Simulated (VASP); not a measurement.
VASP runs on TePb (space group Fm-3m) share one base input (PBEsol GGA, plane waves, VASP's PBE PAW potentials (set 64)) and change the settings named in each case.

**INCAR**
```
SYSTEM = TePb
PREC = Accurate; ENCUT = 300; LREAL = .FALSE.
LASPH = .TRUE.
EDIFF = 1E-6; NELM = 100; ALGO = Normal
LMAXMIX = 4
ISMEAR = 0; SIGMA = 0.01
GGA = PS
ISIF = 2
LWAVE = .FALSE.; LCHARG = .FALSE.
```

POSCAR:
```
TePb
6.660850
  0.0000000000   0.5000000000   0.5000000000
  0.5000000000   0.0000000000   0.5000000000
  0.5000000000   0.5000000000   0.0000000000
Te Pb
1 1
Cartesian
  0.0000000000   0.0000000000   0.0000000000
  0.5000000000   0.5000000000   0.5000000000
```

KPOINTS:
```
Automatic mesh
0
Gamma
6 6 6
0 0 0
```

POTCAR, in this order: Te Pb_d (PBE.64 set). Program: vasp_std.

```
change                                                                                                                                                  E(σ→0) (eV/atom)  pressure (GPa)  −TS (eV)
------------------------------------------------------------------------------------------------------------------------------------------------------  ----------------  --------------  --------
base run                                                                                                                                                         -4.0881           -3.84    0.0000
EDIFF = 1E-09, ENCUT = 420, KPOINTS 9×9×9 Γ-centred mesh                                                                                                         -4.0872           -3.57    0.0000
EDIFF = 1E-03, ENCUT = 240, KPOINTS 2×2×2 Γ-centred mesh shifted by (0.5, 0.5, 0.5)                                                                              -4.3366           -5.75    0.0000
ENCUT = 210, KPOINTS 8×8×8 Γ-centred mesh                                                                                                                        -4.0717           -8.54    0.0000
EDIFF = 1E-03, ENCUT = 150, GGA removed, KPOINTS 2×2×2 Γ-centred mesh shifted by (0.5, 0.5, 0.5), POTCAR Te Pb_d (LDA.64 set)                                    -2.0376         -133.20    0.0000
ENCUT = 210, SIGMA = 0.2, KPOINTS 4×4×4 Γ-centred mesh                                                                                                           -4.0660           -8.64   -0.0002
AEXX = 0.2, AGGAC = 0.81, AGGAX = 0.72, ALDAC = 0.19, GGA = B3, HFRCUT = -1, ISYM = 3, LHFCALC = .TRUE., PRECFOCK = Fast, KPOINTS 4×4×4 Γ-centred mesh           -4.2145           -0.25    0.0000
AEXX = 0.25, GGA = PE, HFSCREEN = 0.2, ISYM = 3, LHFCALC = .TRUE., PRECFOCK = Fast, KPOINTS 2×2×2 Γ-centred mesh                                                 -3.8604            2.45    0.0000
```
 Energies of different potentials or functionals have different zeros.  Unless said otherwise, spin-orbit coupling is left out, though it shifts the bands of the heavy elements here. At 300 eV the pressure can carry a small Pulay error, and at lower cutoffs a large one: the -133.20 GPa at 150 eV comes from the cutoff, not from LDA. The 2×2×2 meshes are too coarse for converged energies and pressures, so the rows that also change the functional there don't show its effect alone.

Left out are runs that ran out of time, are held back, or changed the cell or the kind of run, fixed moments of cells without a moment, rows past the twelfth, gaps on odd meshes, pressures of charged cells and columns that move by less than the noise.

The structure comes from a computed database's TePb entry; how it stands against other phases isn't given here. The cell was not relaxed at this level, its lattice was scaled by up to 2.5 %.
